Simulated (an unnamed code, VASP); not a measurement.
# InSb in two plane-wave programs, part 2 of 2

Aim: how closely do two programs agree when they are given the same cell, functional and k mesh? The cell is taken from a series of runs on this material, whose earlier steps may have relaxed, scaled, displaced or heated it; both programs get it as it stands.

VASP 6.6.1 and the unnamed code.

So far. Step 2 (VASP: single point, HSE06): The run ends at a pressure of 0.25 GPa.

## 3. The unnamed code: single point, HSE06

Level of this step: the unnamed code beside VASP: Kohn-Sham DFT, plane waves, HSE06 (unnamed code).

The unnamed code runs on its PAW soft_1 files.

The same cell, functional, mesh and smearing now go to the unnamed code, which takes its cutoff from its data sets.

File input.yaml:

```yaml
crystal:
  lattice:
    - [0.0, 6.5194634096, -6.5194634096]
    - [6.5194634096, 6.5194634096, 0.0]
    - [6.5194634096, 0.0, -6.5194634096]
  atoms:
    - { symbol: In, position: [0.0, 0.0, 0.0] }
    - { symbol: In, position: [0.0, 0.5, 0.0] }
    - { symbol: In, position: [0.5, 0.5, 0.0] }
    - { symbol: In, position: [0.5, 0.0, 0.0] }
    - { symbol: In, position: [0.0, 0.5, 0.5] }
    - { symbol: In, position: [0.0, 0.0, 0.5] }
    - { symbol: In, position: [0.5, 0.0, 0.5] }
    - { symbol: In, position: [0.5, 0.5, 0.5] }
    - { symbol: Sb, position: [0.875, 0.375, 0.875] }
    - { symbol: Sb, position: [0.875, 0.875, 0.875] }
    - { symbol: Sb, position: [0.375, 0.875, 0.875] }
    - { symbol: Sb, position: [0.375, 0.375, 0.875] }
    - { symbol: Sb, position: [0.875, 0.875, 0.375] }
    - { symbol: Sb, position: [0.875, 0.375, 0.375] }
    - { symbol: Sb, position: [0.375, 0.375, 0.375] }
    - { symbol: Sb, position: [0.375, 0.875, 0.375] }
kpoints:
  mp_grid: { grid: [2, 2, 2] }
hamiltonian:
  xc: hse06
  pseudopotentials: { kind: paw, paw: { folder: soft_1 } }
scf:
  occupations: { method: fermi_dirac, width: 0.03 }
  n_extra_bands: 9
output:
  eigenvalues: true
  write_density: true
  write_potential: true
  elf: true
  volumetric_format: npy
```

Started as:

```console
> dft run input.yaml --threads 4 --pin off --max-ram 17510MiB --backend cpu --events-out ev --progress --plain --runs-dir out
```

Numbers of over 12 decimals in the logs are rounded to 6 here.

The log of the run:

```text
scf.n_extra_bands = 9 over 112 filled bands (N_el = 224.0): the run solves 121 bands
Engine: dft, aarch64-unknown-linux-gnu
Pseudopotentials: kind: paw
Pseudopotential: In, paw, valence charge 13, recommended cutoff 420 eV (normal), soft_1/In.paw
Pseudopotential: Sb, paw, valence charge 15, recommended cutoff 420 eV (normal), soft_1/Sb.paw
Functional definition: HSE06
  parameter a = 0.25
  parameter omega = 0.11/bohr
  exchange = pbe_x - a*pbe_x_sr(omega) + a*exact_x_sr(omega)
  correlation = pbe_c
Crystal: 16 atoms, lattice volume = 554.199 Å³
Basis set: ecut = 420 eV, 10849 PW (Γ)
Bands: 121, of which v1, the nominal top of the filled ones, is band 112 counted from 1 (111 counted from 0)
Symmetry: 192 space group operations
Space group: F-43m (ITA 216), of the structure as read, at distance tolerance 8.2e-5 Å
k-points: 3 of 8
Non-local potential: In, projectors of the file, l = 0: 2, l = 1: 2, l = 2: 2, l = 3: 1
Non-local potential: Sb, projectors of the file, l = 0: 2, l = 1: 2, l = 2: 2, l = 3: 1
PAW form: soft (Blöchl's): semilocal exchange-correlation on the pseudo side does not see the compensation charge
PAW frozen core: In, regenerated for the run's functional, and the local potential with it (the file was generated under x = pbe(κ = 0.804, μ = 0.219515), c = pbe(β = 0.066725))
PAW frozen core: Sb, regenerated for the run's functional, and the local potential with it (the file was generated under x = pbe(κ = 0.804, μ = 0.219515), c = pbe(β = 0.066725))
PAW one-centre angular grid: In, 590 points (default); XC on 64 Gauss nodes
PAW one-centre angular grid: Sb, 590 points (default); XC on 64 Gauss nodes
Initial density: superposition of atomic densities (chi_scale 0.1, normalization cell, long waves kept (reshape's long-wave potential 0.00 eV rms))
Initial wavefunctions: pseudopotential atomic-orbital guess
Functional: x = pbe(κ = 0.804, μ = 0.219515), c = pbe(β = 0.066725), warm-up for x = pbe(κ = 0.804, μ = 0.219515) + 0.25 (exact − pbe) at short range (hse, ω = 0.207870 Å⁻¹), c = pbe(β = 0.066725); HSE06 as pw.x's `hse` composes it (authors' and Libxc's form: `xc: wpbeh`)
SCF iter   1: F=—  HF=-96660.051883 eV  |F-HF|=—  |Δ(HF+E_count)|=         —  Δρ=2.25e-2  dr2=2.34e0  ethr=1.00e-1  ⟨swp⟩=4.3  Hψ=948  notcnv=0
preconditioner: auto → none  [insulator: Δε(μ)=0.503 eV  Ē_g=11.916 eV  σ=0.030 eV  W_gap=0.66  n_scr=112 (ndim 8)  ℏωp=18.9 eV  f_vac=0.019  D(μ)=5.56/eV (n_scr^D=14)]
SCF iter   2: F=—  HF=-96660.577305 eV  |F-HF|=—  |Δ(HF+E_count)|=   5.25e-1  Δρ=1.12e-2  dr2=6.11e-1  ethr=1.04e-3  ⟨swp⟩=5.3  Hψ=1116  notcnv=0
SCF iter   3: F=—  HF=-96660.654047 eV  |F-HF|=—  |Δ(HF+E_count)|=   7.67e-2  Δρ=3.95e-3  dr2=1.53e-1  ethr=2.73e-4  ⟨swp⟩=4.7  Hψ=956  notcnv=0
iter 4 solved again at ethr=1.72e-6 eV; its pass at ethr=6.82e-5 eV (dr2=3.86e-3 eV) is discarded
SCF iter   4: F=—  HF=-96660.585531 eV  |F-HF|=—  |Δ(HF+E_count)|=   6.85e-2  Δρ=8.21e-4  dr2=3.97e-3  ethr=1.72e-6  ⟨swp⟩=5.3  Hψ=1987  notcnv=0
SCF iter   5: F=—  HF=-96660.584340 eV  |F-HF|=—  |Δ(HF+E_count)|=   1.19e-3  Δρ=3.19e-4  dr2=3.00e-4  ethr=1.72e-6  ⟨swp⟩=4.0  Hψ=958  notcnv=0
SCF iter   6: F=—  HF=-96660.584682 eV  |F-HF|=—  |Δ(HF+E_count)|=   3.43e-4  Δρ=6.52e-5  dr2=2.99e-5  ethr=1.34e-7  ⟨swp⟩=5.0  Hψ=1003  notcnv=0
SCF iter   7: F=—  HF=-96660.584683 eV  |F-HF|=—  |Δ(HF+E_count)|=   8.68e-7  Δρ=1.35e-5  dr2=1.06e-6  ethr=1.33e-8  ⟨swp⟩=4.3  Hψ=1073  notcnv=0
SCF iter   8: F=—  HF=-96660.584684 eV  |F-HF|=—  |Δ(HF+E_count)|=   8.36e-7  Δρ=3.04e-6  dr2=1.11e-7  ethr=4.74e-10  ⟨swp⟩=5.7  Hψ=1079  notcnv=0
SCF iter   9: F=—  HF=-96660.584684 eV  |F-HF|=—  |Δ(HF+E_count)|=   2.97e-8  Δρ=7.98e-7  dr2=7.14e-9  ethr=4.96e-11  ⟨swp⟩=8.0  Hψ=868  notcnv=0
SCF iter  10: F=-96660.584684 eV  HF=-96660.584684 eV  |F-HF|=2.18e-10  |Δ(HF+E_count)|=  6.26e-10  Δρ=2.30e-7  dr2=2.86e-10  ethr=3.19e-12  ⟨swp⟩=5.3  Hψ=1110  notcnv=0
SCF 1 converged in 10 iterations: F = -96660.584684 eV  dr2 = 2.86e-10
  greatest PAW one-centre occupation: 0.995 electrons in one spin orbital (limit 2), on the Sb atom at site 15 (counted from 0), in its partial waves of l = 2
Initial density: handed on by an earlier stage of this run
Initial wavefunctions: those handed on with the density
Functional: x = pbe(κ = 0.804, μ = 0.219515) + 0.25 (exact − pbe) at short range (hse, ω = 0.207870 Å⁻¹), c = pbe(β = 0.066725); HSE06 as pw.x's `hse` composes it (authors' and Libxc's form: `xc: wpbeh`)
Exchange kernel: α = 0.2500, screened, ω = 0.2079 Å⁻¹, Wigner–Seitz truncation, v(0) = 1040.5227 eV·Å³, q-mesh 2×2×2, nearest image of the exchange supercell L = 18.44 Å, pair-density grid 36×36×36, without the augmentation charges, whose exchange is taken in its separable form by FFT convolution over the k-point mesh (sized by the pseudopotential files, 54×54×54 at the most), smooth part of the exact exchange by density-matrix convolution
Frozen-core exchange: fock
iter 1 solved again at ethr=2.82e-5 eV; its pass at ethr=1.00e-1 eV (dr2=6.31e-2 eV) is discarded
SCF iter   1: F=—  HF=-96727.242580 eV  |F-HF|=—  |Δ(HF+E_count)|=         —  Δρ=4.97e-3  dr2=8.40e-2  ethr=2.82e-5  ⟨swp⟩=5.7  Hψ=2238  notcnv=0
preconditioner: auto → none  [insulator: Δε(μ)=0.266 eV  Ē_g=13.654 eV  σ=0.030 eV  W_gap=0.97  n_scr=112 (ndim 8)  ℏωp=18.9 eV  f_vac=0.113  D(μ)=0.33/eV (n_scr^D=0)]
SCF iter   2: F=—  HF=-96727.313140 eV  |F-HF|=—  |Δ(HF+E_count)|=   7.06e-2  Δρ=2.63e-3  dr2=2.07e-2  ethr=2.82e-5  ⟨swp⟩=4.7  Hψ=946  notcnv=0
SCF iter   3: F=—  HF=-96727.312965 eV  |F-HF|=—  |Δ(HF+E_count)|=   1.74e-4  Δρ=2.74e-4  dr2=7.74e-4  ethr=9.11e-6  ⟨swp⟩=4.0  Hψ=833  notcnv=0
SCF iter   4: F=-96727.312886 eV  HF=-96727.312919 eV  |F-HF|=3.27e-5  |Δ(HF+E_count)|=   4.64e-5  Δρ=1.10e-4  dr2=3.85e-5  ethr=2.85e-7  ⟨swp⟩=4.0  Hψ=1090  notcnv=0
SCF 2 stopped early in 4 iterations: F = -96727.312886 eV  dr2 = 3.85e-5
hybrid outer 1: dexx = +1.008e-1 eV, tail = 3.42e-4 eV
Exchange kernel: α = 0.2500, screened, ω = 0.2079 Å⁻¹, Wigner–Seitz truncation, v(0) = 1040.5227 eV·Å³, q-mesh 2×2×2, nearest image of the exchange supercell L = 18.44 Å, pair-density grid 36×36×36, without the augmentation charges, whose exchange is taken in its separable form by FFT convolution over the k-point mesh (sized by the pseudopotential files, 54×54×54 at the most), smooth part of the exact exchange by density-matrix convolution
Frozen-core exchange: fock
SCF iter   1: F=—  HF=-96727.311951 eV  |F-HF|=—  |Δ(HF+E_count)|=         —  Δρ=4.00e-5  dr2=5.49e-6  ethr=7.63e-7  ⟨swp⟩=5.3  Hψ=794  notcnv=0
preconditioner: auto → none  [insulator: Δε(μ)=0.414 eV  Ē_g=13.661 eV  σ=0.030 eV  W_gap=1.00  n_scr=112 (ndim 8)  ℏωp=18.9 eV  f_vac=0.113  D(μ)=0.03/eV (n_scr^D=0)]
SCF iter   2: F=—  HF=-96727.311960 eV  |F-HF|=—  |Δ(HF+E_count)|=   9.32e-6  Δρ=2.02e-5  dr2=2.12e-6  ethr=2.34e-9  ⟨swp⟩=5.0  Hψ=1310  notcnv=0
iter 3 solved again at ethr=2.48e-11 eV; its pass at ethr=9.25e-10 eV (dr2=5.57e-8 eV) is discarded
SCF iter   3: F=-96727.311960 eV  HF=-96727.311960 eV  |F-HF|=3.28e-8  |Δ(HF+E_count)|=   4.44e-8  Δρ=4.47e-6  dr2=7.52e-8  ethr=2.48e-11  ⟨swp⟩=5.0  Hψ=1960  notcnv=0  defer=1
eigensolver tolerance schedule calibrated: the retry pair's looser diagonalisation under-reported the residual by θ = 0.18 (0.11/decade); ethr = c·dr2/N_el runs at the constant in force after the calibration composes with the one it found (an armed cap, an earlier calibration), c = 7.6e-2
SCF 3 converged in 3 iterations: F = -96727.311960 eV  dr2 = 7.52e-8
hybrid outer 2: dexx = +4.323e-6 eV, tail = 2.21e-7 eV, Δε = 6.69e-3 eV (about 3.01e-4 eV left of the loop's levels)
hybrid SCF converged: 2 outer / 7 inner (+10 warm-up), last move |dexx| = 4.32e-6 eV, tail = 2.21e-7 eV
Stability not checked: this state was not tested for a lower state beside it, because the functional holds exact exchange (a hybrid, or Hartree-Fock), whose exchange loop this test does not read (fock_operator; see scf.lower_state_search)
Free energy (F): -96727.311960 eV
Frozen-core exchange: fock
Harris-Foulkes:  -96727.311960 eV  (|F-HF|=3.28e-8)
Internal energy: -96727.311754 eV  (E = F + TS)
E sigma→0 (E₀):  -96727.311857 eV
Entropy (-TS):   -0.000206 eV (-0.013 meV/atom)
Fermi energy:    7.171052 eV
--- Per-component energies (eV) ---
  E_band       = -2518.813901
  E_kinetic    = 3055.237255
  E_local      = -25174.947830  (includes V_loc(G=0)·N_el)
  E_nonlocal   = 5725.312481
  E_hartree    = 10437.046650
  E_xc         = -1544.197937
  E_vxc        = -1146.762025  (∫ρ·V_xc dr)
  E_exx        = -583.967829  (= α·E_x^exact, valence–valence)
  E_paw        = -69923.324686  (= ΣΔE_a)
  E_vpaw       = -4683.811444  (= ΣTr[D̂ρ^β])
  E_aug_tail   = 0.002316  (compensation charges beyond the density's cutoff)
  E_ewald      = -18722.764532
  E_core_change = 4.292358  (= ΣΔE_core)
  E_smearing   = -0.000206  (= −TS)
  E_closure    = -0.000000  (closes the sum)
  Σ components = -96727.311960   (vs F -96727.311960, Δ=0.00e0)
--- Band table (eV) ---
  k-point 0: bands = [... 108 lower, 5.8886, 6.9475, 6.9475, 6.9475, 7.3617, 8.0576, 8.0576, 8.0576, ... 5 higher]
  k-point 1: bands = [... 108 lower, 6.3286, 6.3286, 6.3286, 6.3286, 8.4014, 8.4014, 9.2931, 9.2931, ... 5 higher]
  k-point 2: bands = [... 108 lower, 5.8375, 5.8375, 5.8375, 5.8375, 9.0892, 9.0892, 9.6075, 9.6075, ... 5 higher]
```

Wall time 82 s (4 threads of Arm Neoverse V1, shared host); peak memory 4.5 GiB.

## 4. Differences

Known differences besides the potentials themselves: exact exchange at q = 0 is treated differently, which shows on coarse meshes; VASP keeps PBE cores, the unnamed code makes them for the functional; the data sets hold 224 valence electrons in the unnamed code (on its PAW soft_1 files) and 144 in VASP; the cutoff is 420 eV in the unnamed code and 400 eV in VASP; VASP takes a coarser grid for exact exchange (PRECFOCK = Fast). Total energies have different zeros and are not compared.

The two programs side by side:

| quantity | unnamed code | VASP | difference |
| --- | --- | --- | --- |
| gap on the k mesh (eV) | 0.414 | 0.439 | -0.025 |

A gap on the mesh is an upper bound, since the band edges may lie between its points.

## 5. Outcome

- difference in gap on the k mesh (single point, HSE06): -0.025 eV

What this shows: The difference in gap on the k mesh is -0.025 eV (single point, HSE06), within the 0.08 eV picked in this series as the mark of a large difference. The data sets hold unlike numbers of valence electrons (224 in the unnamed code and 144 in VASP), so part of the differences may come from the potentials. How closely two codes agree says nothing of how well the functional describes the real material.

[Lines on the potential files, build, host, timing and source positions are cut from VASP's logs without a mark.]

[Logs are printed without paths, hosts, clocks, repeated set-up lines and the standing remarks that a program may print on its own settings, such as how far it seeks lower states.]

[Hosts, paths, dates, database ids (printed as entryN), source tags and the programs' standing remarks are cut or masked in the printed files.]

[VASP runs that did not converge can be left out without a line of their own.]
